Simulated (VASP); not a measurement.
All values below come from PBE GGA with spin-orbit coupling, VASP's PBE PAW potentials (set 64) (plane waves; VASP).

Input for VASP

File KPOINTS:
```
Automatic mesh
0
Gamma
13 13 13
0 0 0
```

**INCAR**
```
# general
SYSTEM     = TiN
PREC       = Accurate
ENCUT      = 520
LREAL      = F
LASPH      = T

# electronic loop
EDIFF      = 1E-6
NELM       = 100
ALGO       = Normal
LMAXMIX    = 4

# smearing
ISMEAR     = 1
SIGMA      = 0.1

# functional
GGA        = PE
GGA_COMPAT = F

# spin
MAGMOM     = 0 0 0 0 0 0
LSORBIT    = T

# ions
ISIF       = 2

# output
LWAVE      = F
LCHARG     = F
```

**POSCAR**
```
TiN
1
    0.0000000000     2.1200000000     2.1200000000
    2.1200000000     0.0000000000     2.1200000000
    2.1200000000     2.1200000000     0.0000000000
Ti N
1 1
Direct
  0.0000000000   0.0000000000   0.0000000000
  0.5000000000   0.5000000000   0.5000000000
```

POTCAR, in this order: Ti_sv N (PBE.64 set). Program: vasp_ncl.

Predict the energy per atom (σ→0), pressure, band gap (on the k-mesh).

```yaml
energy per atom (σ→0): -9.821 eV/atom
band gap (on the k-mesh): none (metal, semimetal or under 0.01 eV)
pressure: 1.71 GPa
```

File OSZICAR:
```
...
DAV:   9    -0.196412398022E+02    0.29217E-03   -0.60622E-02  5200   0.260E+00    0.575E-01
DAV:  10    -0.196430288252E+02   -0.17890E-02   -0.12862E-02  5376   0.173E+00    0.176E-01
DAV:  11    -0.196427218463E+02    0.30698E-03   -0.14149E-03  6160   0.362E-01    0.620E-02
DAV:  12    -0.196427243786E+02   -0.25323E-05   -0.12342E-04  4248   0.118E-01    0.311E-02
DAV:  13    -0.196427194335E+02    0.49451E-05   -0.14379E-05  4976   0.437E-02    0.176E-02
DAV:  14    -0.196427151370E+02    0.42965E-05   -0.21154E-05  4520   0.753E-02    0.559E-03
DAV:  15    -0.196427152621E+02   -0.12517E-06   -0.28414E-06  3808   0.252E-02
   1 F= -.19642715E+02 E0= -.19642480E+02  d E =-.707175E-03  mag=     0.0000    -0.0000    -0.0000
```

The compound is TiN in the rock salt structure. The cell was not relaxed at this level. The run is one of a series of settings (GGA_COMPAT = .FALSE., LSORBIT = .TRUE., MAGMOM = 0 0 0 0 0 0, program vasp_ncl against the base run), some of them coarse on purpose.
